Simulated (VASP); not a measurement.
Output of a VASP run:

File OUTCAR:
```
 ion  position               nearest neighbor table
   1  0.000  0.000  0.303-   7 3.23   7 3.23
   2  0.500  0.500  0.376-   8 3.27   8 3.27
   3  0.000  0.000  0.460-
   4  0.500  0.500  0.540-
   5  0.000  0.000  0.624-  11 3.27  11 3.27
   6  0.500  0.500  0.697-  12 3.23  12 3.23
   7  0.500  0.000  0.377-   1 3.23   1 3.23
   8  0.000  0.500  0.299-   2 3.27   2 3.27
   9  0.500  0.000  0.540-
  10  0.000  0.500  0.460-
  11  0.500  0.000  0.701-   5 3.27   5 3.27
  12  0.000  0.500  0.623-   6 3.23   6 3.23
  LATTYP: Found a simple orthorhombic cell.
 ALAT       =     4.7413196427
 B/A-ratio  =     1.4142134884
 C/A-ratio  =     6.2141213502
 Subroutine PRICEL returns:
 Original cell was already a primitive cell.
 Subroutine GETGRP returns: Found  8 space group operations
The static configuration has the point symmetry C_2v.
 The point group associated with its full space group is D_2h.
The dynamic configuration has the point symmetry C_2v.
 Subroutine INISYM returns: Found  8 space group operations
 Subroutine IBZKPT returns following result:
 Found      6 irreducible k-points:

 Following reciprocal coordinates:
            Coordinates               Weight
  0.000000  0.000000  0.000000      1.000000
  0.250000  0.000000  0.000000      2.000000
  0.500000  0.000000  0.000000      1.000000
  0.000000  0.333333  0.000000      2.000000
  0.250000  0.333333  0.000000      4.000000
  0.500000  0.333333  0.000000      2.000000
   k-points           NKPTS =      6   k-points in BZ     NKDIM =      6   number of bands    NBANDS=     57
   number of dos      NEDOS =    301   number of ions     NIONS =     12
   total plane-waves  NPLWV = 124416
   dimension x,y,z NGX =    24 NGY =   36 NGZ =  144
   dimension x,y,z NGXF=    48 NGYF=   72 NGZF=  288
   ions per type =               6   6
   PREC   = normal    normal or accurate (medium, high low for compatibility)
   ISTART =      1    job   : 0-new  1-cont  2-samecut
   ICHARG =      0    charge: 1-file 2-atom 10-const
   ISPIN  =      1    spin polarized calculation?
   LNONCOLLINEAR =      F non collinear calculations
   LSORBIT =      F    spin-orbit coupling
   INIWAV =      1    electr: 0-lowe 1-rand  2-diag
   ENCUT  =  400.0 eV  29.40 Ry    5.42 a.u.   7.73 10.93 48.05*2*pi/ulx,y,z
   NELM   =    100;   NELMIN=  4; NELMDL=  0     # of ELM steps
   EDIFF  = 0.1E-05   stopping-criterion for ELM
   LREAL  =      F    real-space projection
   NLSPLINE    = F    spline interpolate recip. space projectors
   LMAXMIX     =    4 max onsite mixed and CHGCAR
   VOSKOWN=      0    Vosko Wilk Nusair interpolation
   EDIFFG = 0.1E-04   stopping-criterion for IOM
   NSW    =      0    number of steps for IOM
   NBLOCK =      1;   KBLOCK =      1    inner block; outer block
   IBRION =     -1    ionic relax: 0-MD 1-quasi-New 2-CG
   NFREE  =      0    steps in history (QN), initial steepest desc. (CG)
   ISIF   =      2    stress and relaxation
   ISYM   =      2    0-nonsym 1-usesym 2-fastsym
   TEIN   =    0.0    initial temperature
   TEBEG  =    0.0;   TEEND  =   0.0 temperature during run
   SMASS  =  -3.00    Nose mass-parameter (am)
   PSTRESS=    0.0 pullay stress
   NELECT =      96.0000    total number of electrons
   EFERMI =   0.00;   METHOD = LEGACY
   ISMEAR =     0;   SIGMA  =   0.05  broadening in eV -4-tet -1-fermi 0-gaus
   IALGO  =     38    algorithm
   LDIAG  =      T    sub-space diagonalisation (order eigenvalues)
   IMIX   =      4    mixing-type and parameters
     AMIX     =   0.40;   BMIX     =  1.00
     AMIX_MAG =   1.60;   BMIX_MAG =  1.00
     AMIN     =   0.10
   GGA     = PE    functional components
   VOSKOWN =     0    Vosko Wilk Nusair interpolation
   LHFCALC =     F    Hartree Fock is set to
   LHFONE  =     F    Hartree Fock one center treatment
   AEXX    =    0.0000 exact exchange contribution
...
```

**OSZICAR**
```
       N       E                     dE             d eps       ncg     rms          rms(c)
DAV:   1    -0.364807757180E+02   -0.36481E+02   -0.73741E-05   792   0.515E-02    0.962E-03
DAV:   2    -0.364807744738E+02    0.12441E-05   -0.25289E-05   824   0.191E-02    0.410E-03
DAV:   3    -0.364807723350E+02    0.21388E-05   -0.33266E-06   656   0.835E-03    0.228E-03
DAV:   4    -0.364807709958E+02    0.13392E-05   -0.16319E-06   552   0.646E-03    0.126E-03
DAV:   5    -0.364807702932E+02    0.70266E-06   -0.85054E-07   471   0.477E-03
   1 F= -.36480770E+02 E0= -.36480770E+02  d E =-.322408E-15
```

### OUTCAR
```
------------------------ aborting loop because EDIFF is reached ----------------------------------------
  FORCE on cell =-STRESS in cart. coord.  units (eV):
  Direction    XX          YY          ZZ          XY          YZ          ZX
  --------------------------------------------------------------------------------------
  Total        0.9810925     -2.2904249     -0.2927773      0.0000000      0.0000000      0.0000000
  in kB        1.6781398     -3.9177275     -0.5007900      0.0000000      0.0000000      0.0000000
  external PRESSURE =      -0.9134592 kB  Pullay stress =       0.0000000 kB
  volume of cell :      936.68
      direct lattice vectors                 reciprocal lattice vectors
     4.741319643  0.000000000  0.000000000     0.210911745  0.000000000  0.000000000
     0.000000000  6.705238191  0.000000000     0.000000000  0.149137133  0.000000000
     0.000000000  0.000000000 29.463135620     0.000000000  0.000000000  0.033940719
 POSITION                                       TOTAL-FORCE (eV/Angst)
 -----------------------------------------------------------------------------------
      0.00000      0.00000      8.91997         0.000000      0.000000      0.020567
      2.37066      3.35262     11.08011         0.000000      0.000000      0.015955
      0.00000      0.00000     13.55428         0.000000      0.000000      0.018182
      2.37066      3.35262     15.90886         0.000000      0.000000     -0.018182
      0.00000      0.00000     18.38303         0.000000      0.000000     -0.015955
      2.37066      3.35262     20.54316         0.000000      0.000000     -0.020567
      2.37066      0.00000     11.12050         0.000000      0.000000      0.011656
      0.00000      3.35262      8.82390         0.000000      0.000000     -0.018936
      2.37066      0.00000     15.90196         0.000000      0.000000      0.027695
      0.00000      3.35262     13.56118         0.000000      0.000000     -0.027695
      2.37066      0.00000     20.63924         0.000000      0.000000      0.018936
      0.00000      3.35262     18.34263         0.000000      0.000000     -0.011656
 -----------------------------------------------------------------------------------
    total drift:                                0.000000      0.000000      0.000000
  FREE ENERGIE OF THE ION-ELECTRON SYSTEM (eV)
  ---------------------------------------------------
  free  energy   TOTEN  =       -36.4807702932 eV

  energy  without entropy=      -36.4807702932  energy(sigma->0) =      -36.48077029

 total charge

# of ion       s       p       d       tot
------------------------------------------
    1        1.955   5.572   0.021   7.548
    2        1.956   5.577   0.023   7.556
    3        1.956   5.576   0.021   7.553
    4        1.956   5.576   0.021   7.553
    5        1.956   5.577   0.023   7.556
    6        1.955   5.572   0.021   7.548
    7        1.599   3.300   0.001   4.899
    8        1.599   3.280   0.001   4.880
    9        1.599   3.293   0.001   4.893
   10        1.599   3.293   0.001   4.893
   11        1.599   3.280   0.001   4.880
   12        1.599   3.300   0.001   4.899
--------------------------------------------------
tot         21.330  53.194   0.133  74.657
```
(Selected blocks of OUTCAR.)

POSCAR:
```
KBr(110) slab
1
    4.7413196427     0.0000000000     0.0000000000
    0.0000000000     6.7052381914     0.0000000000
    0.0000000000     0.0000000000    29.4631356198
K Br
6 6
Direct
  0.0000000000   0.0000000000   0.3027502182
  0.5000000000   0.5000000000   0.3760667725
  0.0000000000   0.0000000000   0.4600419102
  0.5000000000   0.5000000000   0.5399580898
  0.0000000000   0.0000000000   0.6239332275
  0.5000000000   0.5000000000   0.6972497818
  0.5000000000   0.0000000000   0.3774378767
  0.0000000000   0.5000000000   0.2994894942
  0.5000000000   0.0000000000   0.5397239050
  0.0000000000   0.5000000000   0.4602760950
  0.5000000000   0.0000000000   0.7005105058
  0.0000000000   0.5000000000   0.6225621233
```

Question: Reconstruct the remaining input files.

Answer: Several could match; the one computed here: the input of the run itself, PBE GGA, plane waves, VASP's PBE PAW potentials (set 64).

KPOINTS:
```
Automatic mesh
0
Gamma
  4 3 1
0 0 0
```

### INCAR
```
# general
SYSTEM =KBr(110) slab
PREC   =Normal
ENCUT  =400
LREAL  =F
LASPH  =T

# electronic loop
EDIFF  =1E-6
NELM   =100
NELMIN =4
ALGO   =Normal
LMAXMIX=4

# smearing
ISMEAR =0
SIGMA  =0.05

# functional
GGA    =PE

# output
LWAVE  =F
LCHARG =F
LORBIT =11
LVHAR  =T

# other
LDIPOL =T
IDIPOL =3
DIPOL  =0.5 0.5 0.5
```

POTCAR, in this order: K_sv Br (PBE.64 set). Program: vasp_std. Read from the step before: WAVECAR.

The cell is a thin slab with vacuum, built from KBr (rock salt): (110) face.
